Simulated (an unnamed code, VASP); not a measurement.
# RePd (Re-Pd-Pd-Re stack, (100) layers): VASP beside the unnamed code, part 3 of 3

Wanted: the spread between two codes on one cell, functional and k mesh. The cell is taken from a series of runs on this material, whose earlier steps may have relaxed, scaled, displaced or heated it; both programs get it as it stands.

VASP 6.6.1 and the unnamed code.

So far: The structure; VASP: zone-centre phonons, PBE.

## (3) the unnamed code: zone-centre phonons, PBE

Level of this step: the unnamed code beside VASP: Kohn-Sham DFT, plane waves, PBE (unnamed code).

The unnamed code runs on its PAW soft_1 files.

The same cell, functional, mesh and smearing now go to the unnamed code, which takes its cutoff from its data sets.

The input, input.yaml:

```yaml
crystal:
  lattice:
    - [2.6263474178, 0.0, 0.0]
    - [0.0, 2.6263474178, 0.0]
    - [0.0, 0.0, 35.4699997778]
  atoms:
    - { symbol: Re, position: [0.0, 0.0, 0.1495104647] }
    - { symbol: Pd, position: [0.5, 0.5, 0.2059663026] }
    - { symbol: Pd, position: [0.0, 0.0, 0.2686601453] }
    - { symbol: Re, position: [0.5, 0.5, 0.3251159832] }
  periodic: [true, true, false]
kpoints:
  mp_grid: { grid: [6, 6, 1] }
hamiltonian:
  xc: pbe
  pseudopotentials: { kind: paw, paw: { folder: soft_1 } }
scf:
  occupations: { method: methfessel_paxton, width: 0.2 }
output:
  eigenvalues: true
phonons:
  method: dfpt
  qmesh: [2, 2, 1]
  temperatures: { t_max: 1000, t_step: 50 }
  qpath:
    path: [[0.0, 0.0, 0.0], [0.0, 0.5, 0.0], [0.5, 0.5, 0.0], [0.0, 0.0, 0.0]]
    npoints: 10
```

Launch:

```
$ dft run input.yaml --threads 4 --pin off --max-ram 12288MiB --backend cpu --events-out ev --progress --plain --runs-dir out
```

Numbers of over 12 decimals in the logs are rounded to 6 here.

The log of the run:

```text
Warning: crystal.symmetry: narrowed to the stabiliser of the run's FFT grids — unitary ops 16 → 8. A phonons.method: dfpt run fills in the rows of the dynamical matrix that it does not solve by its symmetry operations, which is exact only for operations that map its FFT grids onto themselves: filled in by any other, the frequencies could depend on the order in which like atoms are typed, or, by more than the grids' own error, on where the crystal sits among the grids' points. Excluded: 8 operations. The run can therefore solve more perturbations, solve them on more k-points, or both, and cost more. [rest of the remark cut]
Engine: dft, aarch64-unknown-linux-gnu
Pseudopotentials: kind: paw
Pseudopotential: Re, paw, valence charge 15, recommended cutoff 420 eV (normal), soft_1/Re.paw
Pseudopotential: Pd, paw, valence charge 18, recommended cutoff 420 eV (normal), soft_1/Pd.paw
Functional definition: PBE
  parameter kappa = 0.804
  parameter beta = 0.066725
  exchange = pbe_x(kappa = kappa, mu = beta*pi^2/3)
  correlation = pbe_c(beta = beta)
Crystal: 4 atoms, lattice volume = 244.661 Å³
Basis set: ecut = 420 eV, 4835 PW (Γ), exchange–correlation on 36×36×480 points (8 copies of the dense FFT grid, shifted against one another)
Bands: 40, of which v1, the nominal top of the filled ones, is band 33 counted from 1 (32 counted from 0)
Symmetry: 16 space group operations
k-points: 10 of 36 (irreducible under 8 space group operations)
Non-local potential: Re, projectors of the file, l = 0: 3, l = 1: 2, l = 2: 2, l = 3: 1
Non-local potential: Pd, projectors of the file, l = 0: 2, l = 1: 2, l = 2: 2, l = 3: 1
PAW form: soft (Blöchl's): semilocal exchange-correlation on the pseudo side does not see the compensation charge
PAW one-centre angular grid: Re, 590 points (default); XC on 64 Gauss nodes
PAW one-centre angular grid: Pd, 590 points (default); XC on 64 Gauss nodes
Initial density: superposition of atomic densities (neutral atoms: chi_scale 0, normalization atom)
Initial wavefunctions: pseudopotential atomic-orbital guess
Functional: x = pbe(κ = 0.804, μ = 0.219515), c = pbe(β = 0.066725)
SCF iter   1: F=—  HF=-35693.248579 eV  |F-HF|=—  |Δ(HF+E_count)|=         —  Δρ=1.89e-1  dr2=3.91e2  ethr=3.10e-3  ⟨swp⟩=15.1  Hψ=2914  notcnv=0
preconditioner: auto → LDOS  [metal: Δε(μ)=0.063 eV  Ē_g=5.236 eV  σ=0.200 eV  W_gap=0.26  n_scr=24 (ndim 8)  ℏωp=13.8 eV  f_vac=0.703  D(μ)=7.20/eV (n_scr^D=26)  β→1.0]
SCF iter   2: F=—  HF=-35685.251468 eV  |F-HF|=—  |Δ(HF+E_count)|=    8.00e0  S|Δr|=    0.00e0  Δρ=8.96e-2  dr2=2.33e1  ethr=3.10e-3  ⟨swp⟩=5.1  Hψ=1320  notcnv=0  defer=8
SCF iter   3: F=—  HF=-35680.852108 eV  |F-HF|=—  |Δ(HF+E_count)|=    4.40e0  S|Δr|=    0.00e0  Δρ=1.98e-2  dr2=6.44e-1  ethr=3.10e-3  ⟨swp⟩=4.9  Hψ=1327  notcnv=0  defer=12
SCF iter   4: F=—  HF=-35680.758654 eV  |F-HF|=—  |Δ(HF+E_count)|=   9.35e-2  S|Δr|=    0.00e0  Δρ=5.98e-3  dr2=8.82e-2  ethr=9.76e-4  ⟨swp⟩=3.9  Hψ=1021  notcnv=0  defer=8
SCF iter   5: F=—  HF=-35680.781917 eV  |F-HF|=—  |Δ(HF+E_count)|=   2.33e-2  S|Δr|=    0.00e0  Δρ=2.43e-3  dr2=2.33e-2  ethr=1.34e-4  ⟨swp⟩=2.5  Hψ=703  notcnv=0  defer=8
SCF iter   6: F=—  HF=-35680.781391 eV  |F-HF|=—  |Δ(HF+E_count)|=   5.26e-4  S|Δr|=    0.00e0  Δρ=8.50e-4  dr2=6.53e-3  ethr=3.54e-5  ⟨swp⟩=3.6  Hψ=864  notcnv=0  defer=8
SCF iter   7: F=—  HF=-35680.780291 eV  |F-HF|=—  |Δ(HF+E_count)|=   1.10e-3  S|Δr|=    0.00e0  Δρ=3.39e-4  dr2=1.35e-3  ethr=9.89e-6  ⟨swp⟩=3.4  Hψ=788  notcnv=0  defer=8
SCF iter   8: F=—  HF=-35680.780276 eV  |F-HF|=—  |Δ(HF+E_count)|=   1.51e-5  S|Δr|=    0.00e0  Δρ=1.07e-4  dr2=1.23e-4  ethr=2.04e-6  ⟨swp⟩=2.7  Hψ=568  notcnv=0  defer=8
SCF iter   9: F=—  HF=-35680.780334 eV  |F-HF|=—  |Δ(HF+E_count)|=   5.80e-5  S|Δr|=    0.00e0  Δρ=6.39e-5  dr2=2.67e-5  ethr=1.87e-7  ⟨swp⟩=3.3  Hψ=813  notcnv=0  defer=8
SCF iter  10: F=—  HF=-35680.780335 eV  |F-HF|=—  |Δ(HF+E_count)|=   1.02e-6  S|Δr|=    0.00e0  Δρ=4.14e-5  dr2=5.96e-6  ethr=4.05e-8  ⟨swp⟩=3.8  Hψ=965  notcnv=0  defer=8
SCF iter  11: F=—  HF=-35680.780465 eV  |F-HF|=—  |Δ(HF+E_count)|=   1.30e-4  S|Δr|=    0.00e0  Δρ=2.07e-5  dr2=1.63e-6  ethr=9.04e-9  ⟨swp⟩=3.2  Hψ=717  notcnv=0  defer=8
SCF iter  12: F=—  HF=-35680.780464 eV  |F-HF|=—  |Δ(HF+E_count)|=   3.93e-7  S|Δr|=    0.00e0  Δρ=2.89e-6  dr2=6.84e-8  ethr=2.48e-9  ⟨swp⟩=3.9  Hψ=946  notcnv=0  defer=8
SCF iter  13: F=—  HF=-35680.780464 eV  |F-HF|=—  |Δ(HF+E_count)|=   3.50e-8  S|Δr|=    0.00e0  Δρ=9.36e-7  dr2=2.01e-9  ethr=1.04e-10  ⟨swp⟩=3.6  Hψ=884  notcnv=0  defer=8
SCF iter  14: F=—  HF=-35680.780464 eV  |F-HF|=—  |Δ(HF+E_count)|=   2.98e-9  S|Δr|=    0.00e0  Δρ=5.98e-7  dr2=6.75e-10  ethr=3.05e-12  ⟨swp⟩=4.2  Hψ=1037  notcnv=0  defer=8
SCF iter  15: F=—  HF=-35680.780464 eV  |F-HF|=—  |Δ(HF+E_count)|=   2.52e-9  S|Δr|=    0.00e0  Δρ=1.30e-7  dr2=1.87e-11  ethr=1.02e-12  ⟨swp⟩=3.5  Hψ=774  notcnv=0  defer=8
SCF iter  16: F=-35680.780464 eV  HF=-35680.780464 eV  |F-HF|=8.00e-11  |Δ(HF+E_count)|=  9.68e-10  S|Δr|=    0.00e0  Δρ=2.14e-8  dr2=1.02e-12  ethr=1.00e-12  ⟨swp⟩=19.9  Hψ=3343  notcnv=0
SCF 1 converged in 16 iterations: F = -35680.780464 eV  dr2 = 1.02e-12
  greatest PAW one-centre occupation: 1.000 electrons in one spin orbital (limit 2), on the Re atom at site 3 (counted from 0), in its partial waves of l = 0
phonons: the bands overlap, so this run is a metal and interpolates without the dipole-dipole term. If the crystal is really an insulator or semiconductor, its LO-TO splitting is missing
NSCF: frozen V_eff on 10 k-points
WARN: eigensolver did not converge (k=0): 1 band(s) unlocked after 2 eigensolves, warm-restarted (20 sweeps on the last) at ethr=2.30e-12 eV (storage-precision floor; scheduled 1.00e-12 eV) (lowest unlocked band 39, counted from 0; max residual 1.37e-4 eV among the unlocked bands, 1.37e-4 eV over every band; other slots of this pass that fall short are told together in one closing line; warning suppressed until the next SCF loop or pass starts)
NSCF: frozen V_eff on 16 k-points
DFPT response loops at q = (0, 0, 0) (fractional): preconditioner auto → none (partly filled bands, converged f_vac=0.704); β = 0.50; Broyden in place of MSR1
NSCF: frozen V_eff on 32 k-points
DFPT response loops at q = (0, -0.5, 0) (fractional): mixed as the last ones told, above
NSCF: frozen V_eff on 32 k-points
DFPT response loops at q = (-0.5, -0.5, 0) (fractional): mixed as the last ones told, above
SCF converged after 16 iterations
Stability not checked: this state was not tested for a lower state beside it, because cold or Methfessel-Paxton smearing, or corrected tetrahedra, fill the levels in a way that the test cannot read (fill_not_monotonic; see scf.lower_state_search)
Free energy (F): -35680.780464 eV
Harris-Foulkes:  -35680.780464 eV  (|F-HF|=8.00e-11)
Internal energy: -35680.785122 eV  (E = F + TS)
E sigma→0 (E₀):  -35680.781629 eV
Entropy (-TS):   0.004657 eV (1.164 meV/atom)
Fermi energy:    -5.290280 eV
Step filling:    the computed levels leave a gap of 0.0010 eV = 0.0 smearing widths at the electron count; against every level under it full and every level over it empty, smearing changes F+E_penalty+E_count by -7.684 meV and its σ→0 estimate by -8.848 meV
--- Per-component energies (eV) ---
  E_band       = -2240.388043
  E_kinetic    = 1934.628666
  E_local      = -361043.271552  (includes V_loc(G=0)·N_el)
  E_nonlocal   = 903.823005
  E_hartree    = 179021.992970
  E_xc         = -985.785212
  E_vxc        = -924.895879  (∫ρ·V_xc dr)
  E_paw        = -25030.190455  (= ΣΔE_a)
  E_vpaw       = -1154.658755  (= ΣTr[D̂ρ^β])
  E_aug_tail   = 0.000558  (compensation charges beyond the density's cutoff)
  E_ewald      = 169518.016899
  E_smearing   = 0.004657  (= −TS)
  E_closure    = 0.000000  (closes the sum)
  Σ components = -35680.780464   (vs F -35680.780464, Δ=0.00e0)
--- Band table (eV; the first three rows and the last of 10) ---
  k-point 0: bands = [... 29 lower, -7.2311, -6.8696, -6.4759, -6.2422, -5.7583, -4.3479, -3.8350, -3.8350, ... 3 higher]
  k-point 1: bands = [... 29 lower, -7.3658, -6.7587, -6.7117, -6.4027, -6.3509, -5.7373, -3.6448, -3.5981, ... 3 higher]
  k-point 2: bands = [... 29 lower, -7.2633, -7.0370, -7.0277, -5.5233, -5.2370, -4.5791, -4.4679, -4.3726, ... 3 higher]
  k-point 9: bands = [... 29 lower, -5.8055, -5.1551, -5.1551, -4.2580, -4.2580, -0.6467, -0.6467, 0.0837, ... 3 higher]
--- Phonons (Γ-DFPT): 8 representative perturbations + reference (Σ response iterations 47) ---
  ASR residual: 1.304e-4 → 0.000e0 eV/Å²; symmetrization residual: 8.663e-5 eV/Å²
  The last average, over the group as it would stand without the narrowing to the FFT grids, took up to 2.323e-5 eV/Å² of the zone centre's force constants
  ASR residual per site (eV/Å²): 7.06e-5 8.61e-5 1.30e-4 1.17e-4
  Γ frequencies (cm⁻¹): 0.00 0.00 0.00 38.88 38.88 76.90 109.96 109.96 131.06 131.06 166.30 202.26
--- Phonons (arbitrary-q DFPT): 3 irreducible q on the 2×2×1 mesh ---
  q = [0.0000, 0.0000, 0.0000] (star 1, of the zone-centre solve; hermiticity 1.66e-5, symmetrization 1.40e-12, taken by the last average 2.23e-6): -0.00 -0.00 0.00 38.88 38.88 76.90 109.96 109.96 131.06 131.06 166.30 202.26
  q = [0.0000, -0.5000, 0.0000] (star 2, 12 solved perturbations on 16 of 36 k-point pairs; hermiticity 3.10e-6, symmetrization 9.52e-10, taken by the last average 9.01e-7): -33.19 -33.19 39.52 39.52 88.49 88.49 131.83 131.83 169.46 169.46 269.69 269.69
  q = [-0.5000, -0.5000, 0.0000] (star 1, 8 solved perturbations in 104 linear systems a pass and spin channel, the states on 16 of 36 k-point pairs; hermiticity 3.62e-6, symmetrization 5.07e-10, taken by the last average 8.73e-7): -47.29 -47.29 43.04 43.04 57.89 57.89 163.76 163.76 257.80 257.80 264.30 264.30
  sum rule: each row above includes the acoustic sum rule's correction from the zone centre's row sums; it moved no ω² by more than (0.58 cm⁻¹)²
  mesh force constants: q→R imaginary residual 1.00e-17; ASR residual 1.304e-4 → 0.000e0 eV/Å²; symmetrization residual 7.105e-15 eV/Å²
  interpolated dispersion: 31 rows × 12 modes
  density of states and harmonic sums: on the 24×24×1 q-mesh, interpolated from the force constants of a 2×2×1 supercell (no non-analytic term)
  largest difference from the sums on the solved wave vectors: F 3.83e-1 eV, S 5.11e-4 and C_V 1.28e-4 eV/K
  zero-point energy: 0.087830 eV/cell   skipped modes (ω ≤ 0): 74, of them read as no rigid motion or as one in doubt: 71 (7.604e-1 modes/cell left out, lowest -47.29 cm⁻¹)   left out of the sums: 6.38e-2 of the cell's modes: C_V's classical limit lies that fraction below 3 k_B per atom; for a crystal, a wire or a layer, F and S can be off by more, and a phonons.interpolated_qmesh denser along its periods is the remedy for the sampling
```

Elapsed: 2.9 min, on 4 threads of Arm Neoverse V2, shared host; peak memory 1.1 GiB.

The column dr2 measures how far the density is from self-consistency, as an energy; F and HF (Harris–Foulkes) agree once it is small.

## (4) Comparison

Known differences besides the potentials themselves: the unnamed code cuts the interaction across the vacuum, VASP repeats the sheet without a dipole correction; VASP's run holds the zone centre alone; the data sets hold 66 valence electrons in the unnamed code (on its PAW soft_1 files) and 34 in VASP; the cutoff is 420 eV in the unnamed code and 600 eV in VASP. Total energies have different zeros and are not compared.

Both answers:

```
                  quantity  unnamed  VASP  difference
optical mode 1 to 2 (cm⁻¹)    38.9   38.4        +0.5
     optical mode 3 (cm⁻¹)    76.9   76.7     +0.31 %
optical mode 4 to 5 (cm⁻¹)   110.0  109.0     +0.89 %
optical mode 6 to 7 (cm⁻¹)   131.1  129.8     +0.99 %
     optical mode 8 (cm⁻¹)   166.3  165.3     +0.63 %
     optical mode 9 (cm⁻¹)   202.3  201.3     +0.49 %
```

Modes are paired by rising frequency, not by their patterns, so a pair may set unlike modes beside each other; they are those without the splitting of longitudinal modes. Where the cell holds vacuum, a pressure given here is an average over it and none of the material.

## (5) Summary of results

```json
{"r.m.s. difference of the optical zone-centre modes, each program's sorted by frequency (zone-centre phonons, PBE)": "0.93 cm⁻¹", "difference in optical mode 6 to 7 (zone-centre phonons, PBE)": "+1.0 %"}
```

The r.m.s. difference of the optical zone-centre modes, each program's sorted by frequency is 0.93 cm⁻¹ (zone-centre phonons, PBE). The data sets hold unlike numbers of valence electrons (66 in the unnamed code and 34 in VASP), so part of the differences may come from the potentials. Among the rows given in per cent, the largest difference of the zone-centre phonons, PBE pair is in optical mode 6 to 7, +1.0 %. Such differences can come from data sets, numerical settings and the points named under the comparisons, not from the functional's error against experiment.

[Lines on the potential files, build, host, timing and source positions are cut from VASP's logs without a mark.]

[Logs are printed without paths, hosts, clocks, repeated set-up lines and the standing remarks that a program may print on its own settings, such as how far it seeks lower states.]

[Hosts, paths, dates, database ids (printed as entryN), source tags and the programs' standing remarks are cut or masked in the printed files.]

[VASP runs that did not converge can be left out without a line of their own.]
